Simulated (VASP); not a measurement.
VASP runs on PdIn (CsCl type) share one base input (PBE GGA, plane waves, VASP's PBE PAW potentials (set 64)) and change the settings named in each case.

### KPOINTS
```
Automatic mesh
0
Gamma
10 10 10
```

POSCAR:
```
PdIn
1.0
  3.2794300000   0.0000000000   0.0000000000
  0.0000000000   3.2865290000   0.0000000000
  0.0000000000   0.0000000000   3.1834760000
In Pd
1 1
Cartesian
  1.6397150000   1.6432645000   1.5917380000
  0.0861375084   0.0000000000   0.0000000000
```

### INCAR
```
ALGO = Normal
EDIFF = 1E-6
ENCUT = 400
GGA = PE
ISIF = 2
ISMEAR = 1
LASPH = .TRUE.
LCHARG = .FALSE.
LMAXMIX = 4
LREAL = .FALSE.
LWAVE = .FALSE.
NELM = 100
PREC = Accurate
SIGMA = 0.1
SYSTEM = PdIn
```

POTCAR, in this order: In_d Pd (PBE.64 set). Program: vasp_std.

| change | E(σ→0) (eV/atom) | largest force (eV/Å) | −TS (eV) |
|---|---|---|---|
| base run | -4.3454 | 0.415 | -0.0004 |
| ISMEAR = 0, NELECT = 22.5, SIGMA = 0.05 | -6.9716 | 0.406 | -0.0009 |
| ISMEAR = 0, NELECT = 22.9, SIGMA = 0.05 | -4.8899 | 0.417 | -0.0005 |
| ISMEAR = 0, NELECT = 22.98, SIGMA = 0.05 | -4.4547 | 0.416 | -0.0014 |
| ISMEAR = 0, NELECT = 23.02, SIGMA = 0.05 | … | … | -0.0011 |
| ISMEAR = 0, NELECT = 23.1, SIGMA = 0.05 | … | 0.415 | -0.0014 |
| ISMEAR = 0, NELECT = 23.5, SIGMA = 0.05 | -1.5341 | 0.422 | -0.0007 |

**Question.** Complete the blanks.

**Answer.** 
- ISMEAR = 0, NELECT = 23.02, SIGMA = 0.05, E(σ→0) (eV/atom): -4.2359
- ISMEAR = 0, NELECT = 23.02, SIGMA = 0.05, largest force (eV/Å): 0.414
- ISMEAR = 0, NELECT = 23.1, SIGMA = 0.05, E(σ→0) (eV/atom): -3.7948

Charged cells carry a uniform compensating background. Their total energies depend on the arbitrary zero of the average potential, so the steep change with NELECT says nothing about stability. Unless said otherwise, spin-orbit coupling is left out, though it shifts the bands of the heavy elements here.

Left out are runs that ran out of time, are held back, or changed the cell or the kind of run, fixed moments of cells without a moment, rows past the twelfth, gaps on odd meshes, pressures of charged cells and columns that move by less than the noise.

The compound is PdIn in the CsCl type structure. The cell was not relaxed at this level, it is distorted from the ideal structure. The electron count is odd and the run is not spin-polarised, which forces a metal.
